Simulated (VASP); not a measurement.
Data:

```
TlBr
1.0
    4.00767     0.00000     0.00000
    0.00000     4.00767     0.00000
    0.00000     0.00000     4.00767
Tl Br
1 1
Direct
  0.00000   0.00000   0.00000
  0.50000   0.50000   0.50000
```

The numbers are results of vdW-DF-cx, VASP's PBE PAW potentials (set 64) (plane waves; VASP 6.6.1), not measurements. Settings: 520 eV cut-off, 7×7×7 Γ-centred mesh, Gaussian smearing of 0.050 eV, potentials Tl_d Br.

Give the stress tensor in GPa (positive for a compressed cell).

```
-1.37   0.00   0.00
 0.00  -1.37   0.00
 0.00   0.00  -1.37
```
The pressure is its mean diagonal, -1.37 GPa.

The compound is TlBr in the CsCl type structure. This cell is one point of a volume scan, at 1.06 of the reference volume.
